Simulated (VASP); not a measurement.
A convergence study with VASP on EuS (rock salt): a few settings are varied, all else stays as given below, so the limit is that of these other settings. The cell's lengths are 1 % over those of the tabulated start and one atom is moved, so it is off equilibrium.

```xyz
2
Lattice="0.0000 3.0149 3.0149 3.0149 0.0000 3.0149 3.0149 3.0149 0.0000" Properties=species:S:1:pos:R:3 pbc="T T T"
Eu     0.0000     0.0000     0.0000
S      3.0754     3.0149     3.0149
```

Computed with PBE GGA, VASP's PBE PAW potentials (set 64) (plane waves; VASP). The last row used: 900 eV cut-off, 7×7×7 Γ-centred mesh, Gaussian smearing of 0.050 eV, potentials Eu_2 S_h.

Eu_2 and Eu_3 freeze the 4f electrons in the core, so 4f levels, which can set the real gap, and their magnetism are missing. Eu_2 is made for divalent Eu, as in EuS, and Eu_3 for trivalent Eu, the wrong valence here. The plain Eu potential keeps the 4f electrons in the valence, but no magnetic moments were set, while real EuS has a half-filled, high-spin 4f shell. The Eu and Eu_3 rows thus show how the cut-off converges, not the energy or pressure of real EuS. Energies of different potentials or hybrids have different zeros.

```csv
setting,E (eV/atom),pressure (GPa),plane waves
"ENCUT = 300, POTCAR Eu_2 S",-5.2908,-3.82,658
"ENCUT = 400, POTCAR Eu_2 S",-5.2913,-3.72,1006
"ENCUT = 520, POTCAR Eu_2 S",-5.2915,-3.73,1492
"ENCUT = 700, POTCAR Eu_2 S",-5.2916,-3.71,2316
"ENCUT = 900, POTCAR Eu_2 S",-5.2916,-3.71,3383
"ENCUT = 300, POTCAR Eu S",-6.2007,-10.29,658
"ENCUT = 400, POTCAR Eu S",-6.2394,-9.08,1006
"ENCUT = 520, POTCAR Eu S",-6.2263,-8.68,1492
"ENCUT = 700, POTCAR Eu S",-6.2274,-8.64,2316
"ENCUT = 900, POTCAR Eu S",-6.2280,-8.60,3383
"ENCUT = 300, POTCAR Eu_3 S",-6.1520,-12.03,658
"ENCUT = 400, POTCAR Eu_3 S",-6.1531,-11.92,1006
"ENCUT = 520, POTCAR Eu_3 S",-6.1532,-11.93,1492
"ENCUT = 700, POTCAR Eu_3 S",-6.1534,-11.91,2316
"ENCUT = 900, POTCAR Eu_3 S",-6.1534,-11.91,3383
"ENCUT = 300, POTCAR Eu_2 S_h",-5.2934,-3.91,658
"ENCUT = 400, POTCAR Eu_2 S_h",-5.2921,-3.86,1006
"ENCUT = 520, POTCAR Eu_2 S_h",-5.2922,-3.76,1492
"ENCUT = 700, POTCAR Eu_2 S_h",-5.2924,-3.72,2316
"ENCUT = 900, POTCAR Eu_2 S_h",-5.2923,-3.73,3383
```

VASP warned of too few bands at ENCUT = 300, POTCAR Eu_3 S; ENCUT = 400, POTCAR Eu_3 S; ENCUT = 520, POTCAR Eu_3 S; ENCUT = 700, POTCAR Eu_3 S; ENCUT = 900, POTCAR Eu_3 S.

Left out are rungs that failed or repeat a setting and relaxations that didn't move; long series are thinned to 24 rows.

The compound is EuS in the rock salt structure. The cell was not relaxed at this level, it is distorted from the ideal structure.
